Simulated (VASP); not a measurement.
Computed with HSE06 screened hybrid, VASP's PBE PAW potentials (set 64) (plane waves; VASP 6.6.1).

Input for VASP

INCAR:
```
AEXX = 0.25
ALGO = Normal
EDIFF = 1E-5
ENCUT = 400
GGA = PE
HFSCREEN = 0.2
ISIF = 0
ISMEAR = 0
ISYM = 0
LASPH = .True.
LCHARG = .False.
LHFCALC = .True.
LREAL = Auto
LWAVE = .False.
NELECT = 260.0
NELM = 50
NELMIN = 4
PREC = Normal
PRECFOCK = Fast
SIGMA = 0.05
SYSTEM = NSi64
```

KPOINTS:
```
Automatic mesh
0
Gamma
1 1 1
0 0 0
```

**POSCAR**
```
NSi64
10.9370750
  0.9999999726   0.0000000000   0.0000000000
  0.0000000000   0.9999999726   0.0000000000
  0.0000000000   0.0000000000   0.9999999726
Si N
64 1
direct
  0.5025190261   0.9959435738   0.9969926748
  0.6294994782   0.1199670289   0.1210465624
  0.7539120942   0.2469316344   0.9975534226
  0.8741864733   0.3746944032   0.1210722595
  0.7521383776   0.9977341678   0.2509908324
  0.8766029195   0.1253449351   0.3741736396
  0.9997645767   0.9995534706   0.9969298118
  0.1238707074   0.1237589600   0.1233078760
  0.2497543149   0.2494278121   0.0002857865
  0.3751613222   0.3747031843   0.1229237338
  0.5004376654   0.5001674896   0.0001727154
  0.6258883264   0.6257831923   0.1233419296
  0.7504175325   0.7498375817   0.9970942684
  0.8752842633   0.8744874460   0.1236191261
  0.2497976036   0.9977306491   0.2454242221
  0.3793960881   0.1206452336   0.3648818487
  0.5037609539   0.2462054513   0.2408897144
  0.6293232807   0.3702949256   0.3651153730
  0.7521607003   0.5000276386   0.2454323457
  0.8733564773   0.6241362078   0.3745857742
  0.4992303382   0.9993574255   0.4975142949
  0.6253746101   0.1242001378   0.6214757550
  0.7505402123   0.2502864325   0.4977266624
  0.8748988576   0.3746771561   0.6230857173
  0.7510537427   0.9986822639   0.7460410178
  0.8775885372   0.1240760594   0.8697905170
  0.9955430411   0.5020873409   0.9975226055
  0.1201999646   0.6292629516   0.1209971021
  0.2471394242   0.7545174575   0.9980106972
  0.3747914962   0.8755236948   0.1210644494
  0.9972250419   0.2498060254   0.2446995006
  0.1203607247   0.3791884827   0.3642626293
  0.2464822539   0.5034970173   0.2404874135
  0.3705064837   0.6295801744   0.3643366308
  0.5000717674   0.7527206706   0.2446890526
  0.6244334937   0.8731933211   0.3743321433
  0.0062818906   0.0060010912   0.4984280199
  0.1394063906   0.1393622709   0.6201282547
  0.2636507906   0.2639637434   0.4724545377
  0.3770136686   0.3781315225   0.6773118313
  0.4848481335   0.4852708913   0.4721796763
  0.6093778754   0.6093108045   0.6207522107
  0.7433091223   0.7431738145   0.4987854072
  0.8746957150   0.8748325173   0.6196889082
  0.2524193646   0.0031517885   0.7461672376
  0.3742589473   0.1206442838   0.8795331727
  0.5093243246   0.2409279920   0.7625418328
  0.6296008512   0.3752078599   0.8800286365
  0.7466415767   0.4971632724   0.7464234407
  0.8724109273   0.6253992237   0.8696186796
  0.9982802211   0.7514952344   0.2513406597
  0.1257073419   0.8761967710   0.3744308056
  0.9995728878   0.4988923983   0.4975973844
  0.1244060571   0.6251819887   0.6216846510
  0.2508136799   0.7501629446   0.4978679725
  0.3751340583   0.8747641954   0.6231320487
  0.0032343851   0.2522371520   0.7463401066
  0.1203685709   0.3738640013   0.8802519759
  0.2401612118   0.5101325417   0.7641354083
  0.3754932282   0.6300551510   0.8807838380
  0.4974725301   0.7465459902   0.7466601603
  0.6258353605   0.8720582791   0.8698370542
  0.9987466929   0.7511018109   0.7457725649
  0.1242602261   0.8775352744   0.8696883124
  0.3735847985   0.3751805943   0.5202881061
```

POTCAR, in this order: Si N (PBE.64 set). Program: vasp_gam. Read from the step before: WAVECAR.

Output

OSZICAR:
```
       N       E                     dE             d eps       ncg     rms          rms(c)
DAV:   1    -0.412347565302E+03   -0.41235E+03   -0.12746E+01   326   0.811E+00    0.194E+01
DAV:   2    -0.412461785388E+03   -0.11422E+00   -0.41102E-01   348   0.137E+00    0.127E+01
DAV:   3    -0.412443031104E+03    0.18754E-01   -0.29883E-02   353   0.358E-01    0.761E+00
DAV:   4    -0.412436152755E+03    0.68783E-02   -0.12306E-02   345   0.210E-01    0.441E+00
DAV:   5    -0.412434208528E+03    0.19442E-02   -0.26545E-03   361   0.981E-02    0.255E+00
DAV:   6    -0.412433309624E+03    0.89890E-03   -0.39902E-04   361   0.468E-02    0.146E+00
DAV:   7    -0.412433049727E+03    0.25990E-03   -0.45236E-04   345   0.388E-02    0.824E-01
DAV:   8    -0.412432974301E+03    0.75426E-04   -0.47408E-05   321   0.152E-02    0.474E-01
DAV:   9    -0.412432948926E+03    0.25375E-04   -0.23095E-05   265   0.109E-02    0.269E-01
DAV:  10    -0.412432945396E+03    0.35303E-05   -0.16470E-05   265   0.754E-03
   1 F= -.41243295E+03 E0= -.41243295E+03  d E =-.857151E-13
```

OUTCAR:
```
------------------------ aborting loop because EDIFF is reached ----------------------------------------
  volume of cell :     1308.29
      direct lattice vectors                 reciprocal lattice vectors
    10.937074700  0.000000000  0.000000000     0.091432127  0.000000000  0.000000000
     0.000000000 10.937074700  0.000000000     0.000000000  0.091432127  0.000000000
     0.000000000  0.000000000 10.937074700     0.000000000  0.000000000  0.091432127
 POSITION                                       TOTAL-FORCE (eV/Angst)
 -----------------------------------------------------------------------------------
      5.49609     10.89271     10.90418         0.034453     -0.001030      0.056288
      6.88488      1.31209      1.32390        -0.014438      0.018025     -0.032303
      8.24559      2.70071     10.91032        -0.003579     -0.031302      0.047023
      9.56104      4.09806      1.32418         0.029037      0.002911      0.008731
      8.22619     10.91229      2.74511        -0.008094     -0.001351     -0.032832
      9.58747      1.37091      4.09237        -0.024643      0.013684     -0.056793
     10.93450     10.93219     10.90350        -0.001560     -0.003436      0.023078
      1.35478      1.35356      1.34863         0.002535      0.013230     -0.042086
      2.73158      2.72801      0.00313        -0.020551     -0.022116      0.030138
      4.10317      4.09816      1.34443         0.000925      0.009106     -0.043943
      5.47332      5.47037      0.00189         0.014776      0.013537      0.028007
      6.84539      6.84424      1.34900         0.002356      0.005591     -0.038764
      8.20737      8.20103     10.90529        -0.001676     -0.004174      0.014802
      9.57305      9.56433      1.35203        -0.008632      0.009857     -0.045422
      2.73206     10.91225      2.68422        -0.019695      0.021302      0.027172
      4.14948      1.31951      3.99074         0.000188      0.025175     -0.033777
      5.50967      2.69277      2.63463        -0.014614      0.004861      0.029624
      6.88296      4.04994      3.99329        -0.024983      0.003209     -0.025608
      8.22644      5.46884      2.68431        -0.025375      0.021824      0.034140
      9.55197      6.82622      4.09687         0.023012     -0.006513     -0.051374
      5.46012     10.93005      5.44135         0.031166      0.008122      0.019311
      6.83977      1.35839      6.79713         0.001185      0.007932     -0.025088
      8.20871      2.73740      5.44367        -0.017769     -0.028117      0.018232
      9.56883      4.09787      6.81474         0.010146      0.003144     -0.046841
      8.21433     10.92266      8.15951        -0.018659      0.017565      0.009346
      9.59825      1.35703      9.51296         0.013958      0.000896     -0.028540
     10.88833      5.49137     10.90998         0.004142      0.045723      0.041446
      1.31464      6.88230      1.32335         0.015233     -0.010767     -0.042093
      2.70298      8.25221     10.91532        -0.035324     -0.010699      0.042276
      4.09912      9.57567      1.32409        -0.002085     -0.009488      0.008607
     10.90672      2.73215      2.67630         0.030799     -0.026435      0.049318
      1.31639      4.14721      3.98397         0.033619      0.005466     -0.027070
      2.69579      5.50678      2.63023         0.004001     -0.024024      0.045659
      4.05226      6.88577      3.98478        -0.002052     -0.023355     -0.016117
      5.46932      8.23256      2.67618         0.022722     -0.030823      0.053761
      6.82948      9.55018      4.09410        -0.010244      0.025540     -0.058322
      0.06871      0.06563      5.45134        -0.012558     -0.002586      0.011632
      1.52470      1.52422      6.78239        -0.044587     -0.043498      0.025147
      2.88357      2.88699      5.16727         0.082437      0.084934      0.016781
      4.12343      4.13565      7.40781        -0.050359     -0.035346     -0.508267
      5.30282      5.30744      5.16426        -0.111256     -0.125742     -0.022941
      6.66481      6.66408      6.78921         0.059042      0.059792      0.044842
      8.12963      8.12815      5.45525        -0.017356     -0.005717      0.003703
      9.56661      9.56811      6.77758        -0.003596     -0.011677      0.046351
      2.76073      0.03447      8.16089        -0.008220     -0.020360      0.005317
      4.09330      1.31950      9.61952        -0.008677      0.012824     -0.011522
      5.57052      2.63505      8.33998         0.070038     -0.033615      0.094823
      6.88599      4.10368      9.62494        -0.009492      0.003260     -0.007283
      8.16607      5.43751      8.16369         0.017657      0.005958      0.009287
      9.54162      6.84004      9.51108        -0.011500      0.015841     -0.037709
     10.91827      8.21916      2.74893        -0.009486      0.005873     -0.038004
      1.37487      9.58303      4.09518         0.015379     -0.020592     -0.046949
     10.93240      5.45642      5.44226         0.009733      0.027875      0.022590
      1.36064      6.83766      6.79941        -0.004393      0.014056     -0.040562
      2.74317      8.20459      5.44522        -0.031108     -0.015472      0.015749
      4.10287      9.56736      6.81524        -0.005864      0.002756     -0.046511
      0.03537      2.75874      8.16278        -0.017588     -0.014072      0.007929
      1.31648      4.08898      9.62738         0.019614     -0.000539     -0.021223
      2.62666      5.57936      8.35741         0.002339      0.028946      0.050702
      4.10680      6.89096      9.63320        -0.006650     -0.015690     -0.016188
      5.44089      8.16503      8.16628        -0.000386      0.017597      0.006776
      6.84481      9.53777      9.51347         0.011112     -0.010852     -0.033269
     10.92337      8.21486      8.15657         0.012213     -0.020537      0.020962
      1.35904      9.59767      9.51185        -0.001423      0.013618     -0.038321
      4.08592      4.10338      5.69043         0.034657      0.039892      0.546170
 -----------------------------------------------------------------------------------
    total drift:                                0.034498      0.008890     -0.030736
  FREE ENERGIE OF THE ION-ELECTRON SYSTEM (eV)
  ---------------------------------------------------
  free  energy   TOTEN  =      -412.4329453958 eV

  energy  without entropy=     -412.4329453958  energy(sigma->0) =     -412.43294540

  exchange ACFDT corr.  =         0.00000000  see jH, gK, PRB 81, 115126
```
(Selected blocks of OUTCAR.)

### OUTCAR
```
 val. band max:        5.2900751492   @ k =   0.0000   0.0000   0.0000

 cond. band min:       6.0991340597   @ k =   0.0000   0.0000   0.0000


 Fermi energy:         5.5475617805

 k-point     1 :       0.0000    0.0000    0.0000
  band No.  band energies     occupation
      1     -13.3954      2.00000
      2      -7.7480      2.00000
      3      -6.7956      2.00000
      4      -6.6668      2.00000
      5      -6.6633      2.00000
      6      -6.6457      2.00000
      7      -6.5980      2.00000
      8      -6.3670      2.00000
      9      -5.9037      2.00000
     10      -5.8500      2.00000
     11      -5.6973      2.00000
     12      -5.6092      2.00000
     13      -5.6001      2.00000
     14      -5.5872      2.00000
     15      -5.5794      2.00000
     16      -5.5621      2.00000
     17      -5.5539      2.00000
     18      -5.5282      2.00000
     19      -5.5090      2.00000
     20      -5.3256      2.00000
     21      -5.3063      2.00000
     22      -5.2649      2.00000
     23      -5.2447      2.00000
     24      -4.6103      2.00000
     25      -4.0413      2.00000
     26      -3.9202      2.00000
     27      -3.3595      2.00000
     28      -3.2930      2.00000
     29      -3.2548      2.00000
     30      -3.2007      2.00000
     31      -3.1990      2.00000
     32      -3.1342      2.00000
     33      -3.1283      2.00000
     34      -3.1224      2.00000
     35      -3.1087      2.00000
     36      -3.0906      2.00000
     37      -3.0778      2.00000
     38      -3.0776      2.00000
     39      -3.0702      2.00000
     40      -3.0490      2.00000
     41      -3.0251      2.00000
     42      -2.6628      2.00000
     43      -2.3847      2.00000
     44      -2.3702      2.00000
     45      -2.3233      2.00000
     46      -1.7598      2.00000
     47      -1.4888      2.00000
     48      -1.4539      2.00000
     49      -0.7973      2.00000
     50      -0.7810      2.00000
     51      -0.6946      2.00000
...
```

This is a single-point run with the atoms held fixed: its self-consistent cycle converged, but forces of up to 0.55 eV/Å remain, so the structure is not relaxed in HSE06.  The cell is charged, with a uniform compensating background. The supercell is sampled at Γ alone, which is coarse: total energies, pressure and levels can be off, energies of defects by several tenths of an eV.

The cell is a supercell with a defect, built from Si (diamond): N_i, charge +1. The cell's shape comes from a PBE relaxation. The run is not spin-polarised, so no state with unpaired spins was tried.
